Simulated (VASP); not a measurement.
Input:

```
TiO2
1.0
    4.56390     0.00000     0.00000
    0.00000     4.56390     0.00000
    0.00000     0.00000     2.94036
Ti O
2 4
Direct
  0.00000   0.00000   0.00000
  0.50000   0.50000   0.50000
  0.30349   0.30349   0.00000
  0.80349   0.19651   0.50000
  0.19651   0.80349   0.50000
  0.69651   0.69651   0.00000
```

The numbers are results of PBE GGA, VASP's PBE PAW potentials (set 64) (plane waves; VASP 6.6.1), not measurements. Numerical set-up: 620 eV cut-off, 5×5×8 Γ-centred mesh, Gaussian smearing of 0.050 eV, potentials Ti_sv O.

Energy and stress use the plane-wave basis of the starting cell.

Question: The ions, cell shape and volume at an external pressure of 20.0 GPa are relaxed. Predict the relaxed structure.

Answer: 
```
TiO2
1.0
    4.49849     0.00000     0.00000
    0.00000     4.49849     0.00000
    0.00000     0.00000     2.91703
Ti O
2 4
Cartesian
  0.00000   0.00000   0.00000
  2.24925   2.24925   1.45851
  1.36054   1.36054   0.00000
  3.60979   0.88870   1.45851
  0.88870   3.60979   1.45851
  3.13795   3.13795   0.00000
```
Space group P4_2/mnm (136), at a tolerance of 0.03 Å.

Question: How do energy and volume change from the first to the last step?

Answer: The energy (σ→0) changes by +34.2 meV/atom and the volume by -3.6 %, in 6 ionic steps.

The compound is TiO2 in the rutile structure. This run relaxes it under an external pressure of 20 GPa. Symmetry was kept, so distortions that lower it aren't found.
